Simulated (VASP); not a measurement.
**CuNi4P2Pd9: single point with PBE**

System: CuNi4P2Pd9.

```
Pd Ni P Cu
1.0
     6.10005    0.10123    0.06046
     0.10123    6.39788    0.17737
     0.06046    0.17737    5.97028
Pd Ni P Cu
9 4 2 1
Direct
  0.69087 0.14523 0.56116
  0.58905 0.53601 0.12860
  0.32393 0.29418 0.35909
  0.80098 0.85430 0.90575
  0.47303 0.92298 0.23672
  0.40666 0.22869 0.89672
  0.63612 0.56617 0.64559
  0.99976 0.41043 0.84877
  0.14154 0.03605 0.64163
  0.74784 0.18933 0.13250
  0.09403 0.02448 0.08136
  0.23182 0.66543 0.48589
  0.96310 0.42610 0.34385
  0.46781 0.87900 0.63567
  0.13228 0.68267 0.11177
  0.86880 0.81885 0.38122
```

```json
{
 "Program": "VASP 6.6.1",
 "Task": "single point",
 "Functional": "PBE",
 "Potentials or basis": "VASP PAW PBE potentials, release 64 (Pd, Ni, P, Cu)",
 "Cutoff": "520 eV",
 "k mesh": "1 × 1 × 1, shifted",
 "Occupations": "fermi-dirac, width 0.05 eV",
 "Spin": "no spin polarisation"
}
```

```
Pressure               : 1.2 GPa
Largest force          : 1.742 eV/Å
Band gap on the k mesh : zero (an odd number of electrons rules out a gap without spin polarisation)
```

Forces on the atoms (eV/Å):
```
Pd   0.917  0.652 -0.285
Pd  -0.332  0.603 -0.024
Pd   0.794  0.154 -0.160
Pd  -0.093 -0.519 -0.183
Pd   0.038 -0.367  0.581
Pd   0.449  0.451  0.038
Pd  -0.298 -1.029 -0.514
Pd   0.361  0.509  0.144
Pd  -1.724 -0.085  0.235
Ni   0.822 -0.332 -0.506
Ni   0.227  0.510  0.708
Ni  -0.085 -0.571 -0.147
Ni  -1.121  0.730 -0.076
P    0.309  0.063 -0.148
P   -0.264 -0.648  0.525
Cu  -0.001 -0.121 -0.188
```

Stress tensor (GPa, compression positive):
```
 4.10 -0.14 -1.82
-0.14  3.00 -1.10
-1.82 -1.10 -3.42
```

Levels at points of the mesh, in eV from the Fermi level:
| k point | band 72 | band 73 | band 74 | band 75 | band 76 | band 77 | band 78 | band 79 | band 80 | band 81 |
| --- | --- | --- | --- | --- | --- | --- | --- | --- | --- | --- |
| (0.25, 0.25, 0.25) | -0.32 | -0.27 | -0.18 | -0.15 | 0.00 | 0.13 | 0.33 | 0.70 | 0.91 | 1.20 |

Wall time 110 s on 1 thread of Intel(R) Xeon(R) Platinum 8488C (Sapphire Rapids), on a shared host, peak memory 0.33 GiB.

Caveat: the k points lie up to 1.05 Å⁻¹ apart, too coarse for converged energies and pressures of a metal; the atoms stand as in a frame of molecular dynamics. Spin polarisation is off, so any magnetic state and its effect on volume and gap are missing.
